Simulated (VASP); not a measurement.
All values below come from PBE GGA with spin-orbit coupling, VASP's PBE PAW potentials (set 64) (plane waves; VASP).

VASP ran on this input.

KPOINTS:
```
Automatic mesh
0
Gamma
18 18 18
0 0 0
```

INCAR:
```
# general
SYSTEM        = Ta
PREC          = Accurate
ENCUT         = 300
LREAL         = F
LASPH         = T

# electronic loop
EDIFF         = 1E-6
NELM          = 100
ALGO          = Normal
LMAXMIX       = 6

# smearing
ISMEAR        = -1
SIGMA         = 0.136

# functional
GGA           = PE
GGA_COMPAT    = F

# spin
MAGMOM        = 3*0.0
LSORBIT       = T
LNONCOLLINEAR = T

# ions
ISIF          = 2

# output
LWAVE         = F
LCHARG        = F
LORBIT        = 11
```

File POSCAR:
```
Ta
1
   -1.6779340000     1.6779340000     1.6779340000
    1.6779340000    -1.6779340000     1.6779340000
    1.6779340000     1.6779340000    -1.6779340000
Ta
1
Direct
  0.0000000000   0.0000000000   0.0000000000
```

POTCAR, in this order: Ta_pv (PBE.64 set). Program: vasp_ncl.

Output

File OSZICAR:
```
       N       E                     dE             d eps       ncg     rms          rms(c)
DAV:   1     0.616015687675E+02    0.61602E+02   -0.46942E+03  7132   0.841E+02
DAV:   2    -0.115833466023E+02   -0.73185E+02   -0.71745E+02  8850   0.278E+02
DAV:   3    -0.130514454562E+02   -0.14681E+01   -0.14437E+01  8156   0.393E+01
DAV:   4    -0.130613882262E+02   -0.99428E-02   -0.99172E-02  7820   0.331E+00
DAV:   5    -0.130614731961E+02   -0.84970E-04   -0.84966E-04  7814   0.277E-01    0.132E+01
DAV:   6    -0.126642328594E+02    0.39724E+00   -0.44644E-01  7672   0.812E+00    0.635E+00
DAV:   7    -0.125516397303E+02    0.11259E+00   -0.34705E-01  7764   0.676E+00    0.105E+00
DAV:   8    -0.125510025535E+02    0.63718E-03   -0.23342E-03  7738   0.524E-01    0.332E-01
DAV:   9    -0.125503744489E+02    0.62810E-03   -0.17129E-03  7812   0.548E-01    0.474E-02
DAV:  10    -0.125503484117E+02    0.26037E-04   -0.75443E-05  7394   0.110E-01    0.233E-02
DAV:  11    -0.125503441549E+02    0.42568E-05   -0.50812E-06  8366   0.307E-02    0.275E-03
DAV:  12    -0.125503443533E+02   -0.19847E-06   -0.11020E-07  3680   0.464E-03
   1 F= -.12550344E+02 E0= -.12507717E+02  d E =-.852546E-01  mag=    -0.0000     0.0000    -0.0000
```

**OUTCAR**
```
------------------------ aborting loop because EDIFF is reached ----------------------------------------
  FORCE on cell =-STRESS in cart. coord.  units (eV):
  Direction    XX          YY          ZZ          XY          YZ          ZX
  --------------------------------------------------------------------------------------
  Total       -0.7468103     -0.7468103     -0.7468103      0.0000000      0.0000000     -0.0000000
  in kB      -63.3193213    -63.3193213    -63.3193213      0.0000000      0.0000000     -0.0000000
  external PRESSURE =     -63.3193213 kB  Pullay stress =       0.0000000 kB
  volume of cell :       18.90
      direct lattice vectors                 reciprocal lattice vectors
    -1.677934000  1.677934000  1.677934000     0.000000000  0.297985499  0.297985499
     1.677934000 -1.677934000  1.677934000     0.297985499  0.000000000  0.297985499
     1.677934000  1.677934000 -1.677934000     0.297985499  0.297985499  0.000000000
 POSITION                                       TOTAL-FORCE (eV/Angst)
 -----------------------------------------------------------------------------------
      0.00000      0.00000      0.00000        -0.000000      0.000000      0.000000
 -----------------------------------------------------------------------------------
    total drift:                                0.000000      0.000000      0.000000
  FREE ENERGIE OF THE ION-ELECTRON SYSTEM (eV)
  ---------------------------------------------------
  free  energy   TOTEN  =       -12.5503443533 eV

  energy  without entropy=      -12.4650897903  energy(sigma->0) =      -12.50771707

 total charge

# of ion       s       p       d       tot
------------------------------------------
    1        0.360   6.156   2.358   8.874

 magnetization (x)

# of ion       s       p       d       tot
------------------------------------------
    1        0.000   0.000   0.000   0.000

 magnetization (y)

# of ion       s       p       d       tot
------------------------------------------
    1       -0.000   0.000   0.000   0.000

 magnetization (z)

# of ion       s       p       d       tot
------------------------------------------
    1       -0.000   0.000   0.000   0.000

 Ion:    1  E_soc:     -1.4093995
```
(Selected blocks of OUTCAR.)

**OUTCAR**
```
 val. band max:        5.1198777685   @ k =  -0.3889   0.5000   0.0556

 cond. band min:       5.1228476980   @ k =  -0.2778   0.3889   0.1111


 Fermi energy:         5.1211097465

 k-point     1 :       0.0000    0.0000    0.0000
  band No.  band energies     occupation
      1     -33.6199      1.00000
      2     -33.6199      1.00000
      3     -25.5873      1.00000
      4     -25.5873      1.00000
      5     -25.5873      1.00000
      6     -25.5873      1.00000
      7      -2.6250      1.00000
      8      -2.6250      1.00000
      9       5.6720      0.01711
     10       5.6720      0.01711
     11       5.6720      0.01711
     12       5.6720      0.01711
     13       6.0854      0.00083
     14       6.0854      0.00083
     15       8.9689      0.00000
     16       8.9689      0.00000
     17       8.9689      0.00000
     18       8.9689      0.00000

 k-point     2 :       0.0556    0.0000    0.0000
  band No.  band energies     occupation
      1     -33.6281      1.00000
      2     -33.6281      1.00000
      3     -25.6177      1.00000
      4     -25.6177      1.00000
      5     -25.5932      1.00000
      6     -25.5932      1.00000
      7      -2.4930      1.00000
      8      -2.4930      1.00000
      9       5.6221      0.02451
     10       5.6221      0.02451
     11       5.7115      0.01286
     12       5.7115      0.01286
     13       6.1159      0.00067
     14       6.1159      0.00067
     15       8.8319      0.00000
     16       8.8319      0.00000
     17       8.9706      0.00000
     18       8.9706      0.00000

 k-point     3 :       0.1111    0.0000    0.0000
  band No.  band energies     occupation
      1     -33.6530      1.00000
      2     -33.6530      1.00000
      3     -25.7044      1.00000
      4     -25.7044      1.00000
      5     -25.6100      1.00000
      6     -25.6100      1.00000
      7      -2.1100      1.00000
      8      -2.1100      1.00000
      9       5.4444      0.08494
...
```

At this cut-off the stress carries a Pulay error, which pulls relaxed volumes low.

The structure is bcc Ta from a computed database's entry, with the cell scaled on purpose: it is stretched here, which is the main reason for the negative pressure; how it stands against other phases isn't given here. The cell was not relaxed at this level. The run is one of a series of settings (GGA_COMPAT = .FALSE., LNONCOLLINEAR = .TRUE., LSORBIT = .TRUE., MAGMOM = 0.0 0.0 0.0, program vasp_ncl against the base run), some of them coarse on purpose.
